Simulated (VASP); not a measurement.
Computed with AM05 GGA, VASP's PBE PAW potentials (set 64) (plane waves; VASP 6.6.1).

A VASP calculation is set up with these files.

File KPOINTS:
```
Automatic mesh
0
Gamma
10 10 10
0 0 0
```

### INCAR
```
SYSTEM = Yb
PREC = Accurate
ENCUT = 520
EDIFF = 1E-7
NELM = 100
ALGO = Normal
LREAL = .FALSE.
LASPH = .TRUE.
ISMEAR = -5
GGA = AM
LMAXMIX = 6
LWAVE = .FALSE.
LCHARG = .TRUE.
LORBIT = 11
NEDOS = 601
ISIF = 2
```

POSCAR:
```
Yb
1
    0.0000000000     2.6628032134     2.6628032134
    2.6628032134     0.0000000000     2.6628032134
    2.6628032134     2.6628032134     0.0000000000
Yb
1
Direct
  0.0000000000   0.0000000000   0.0000000000
```

POTCAR, in this order: Yb_2 (PBE.64 set). Program: vasp_std.

Question: What will the output report for the number of irreducible k-points (NKPTS), largest plane-wave count, number of space-group operations, FFT grid (NGX, NGY, NGZ)?

Answer: 
- number of irreducible k-points (NKPTS) = 47
- largest plane-wave count = 1034
- number of space-group operations = 48
- FFT grid (NGX, NGY, NGZ) = 28 × 28 × 28

The compound is Yb in the fcc structure. It was relaxed first, which changed the volume by -8 %. The filled 4f shell of divalent Yb is frozen in the core of the potential, so the 4f bands are missing.
